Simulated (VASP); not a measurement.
VASP runs on SnS (space group Pnma) share one base input (PBE GGA, plane waves, VASP's PBE PAW potentials (set 64)) and change the settings named in each case.

POSCAR:
```
SnS
1.0
 11.3726540000   0.0000000000   0.0000000000
  0.0000000000   3.9501330000   0.0000000000
  0.0000000000   0.0000000000   4.5251040000
Sn S
4 4
direct
  0.6216300000   0.2500000000   0.3695400000
  0.3783700000   0.7500000000   0.6304600000
  0.8783700000   0.7500000000   0.8695400000
  0.1216300000   0.2500000000   0.1304600000
  0.3475000000   0.2500000000   0.0106000000
  0.6525000000   0.7500000000   0.9894000000
  0.1525000000   0.7500000000   0.5106000000
  0.8475000000   0.2500000000   0.4894000000
```

### INCAR
```
ALGO = Normal
EDIFF = 1E-6
ENCUT = 300
GGA = PE
ISIF = 2
ISMEAR = -1
LASPH = .TRUE.
LCHARG = .FALSE.
LMAXMIX = 4
LREAL = .FALSE.
LWAVE = .FALSE.
NELM = 100
PREC = Accurate
SIGMA = 0.05
SYSTEM = SnS
```

### KPOINTS
```
Regular mesh
0
gamma
  2 4 3
```

POTCAR, in this order: Sn_d S (PBE.64 set). Program: vasp_std.

| change | E(σ→0) (eV/atom) | pressure (GPa) |
|---|---|---|
| base run | -4.4279 | 1.11 |
| GGA = PS | -4.7800 | ___ |
| GGA_COMPAT = .FALSE., LNONCOLLINEAR = .TRUE., LSORBIT = .TRUE., MAGMOM = 0.0 0.0 0.0 0.0 0.0 0.0 0.0 0.0 0.0 0.0 0.0 0.0 0.0 0.0 0.0 0.0 0.0 0.0 0.0 0.0 0.0 0.0 0.0 0.0, program vasp_ncl | -4.4491 | ___ |
| KPOINTS 1×3×2 Γ-centred mesh | -4.3761 | 1.59 |

Problem. Fill in the missing entries.

Solution. 
- GGA = PS, pressure (GPa): -1.75
- GGA_COMPAT = .FALSE., LNONCOLLINEAR = .TRUE., LSORBIT = .TRUE., MAGMOM = 0.0 0.0 0.0 0.0 0.0 0.0 0.0 0.0 0.0 0.0 0.0 0.0 0.0 0.0 0.0 0.0 0.0 0.0 0.0 0.0 0.0 0.0 0.0 0.0, program vasp_ncl, pressure (GPa): 1.08

Energies of different potentials or functionals have different zeros.  Unless said otherwise, spin-orbit coupling is left out, though it shifts the bands of the heavy elements here. At 300 eV the pressure can carry a Pulay error.

Left out are runs that ran out of time, are held back, or changed the cell or the kind of run, fixed moments of cells without a moment, rows past the twelfth, gaps on odd meshes, pressures of charged cells and columns that move by less than the noise.

The structure comes from a computed database's SnS entry; how it stands against other phases isn't given here. The cell was not relaxed at this level, its lattice was scaled by up to 2.5 %.
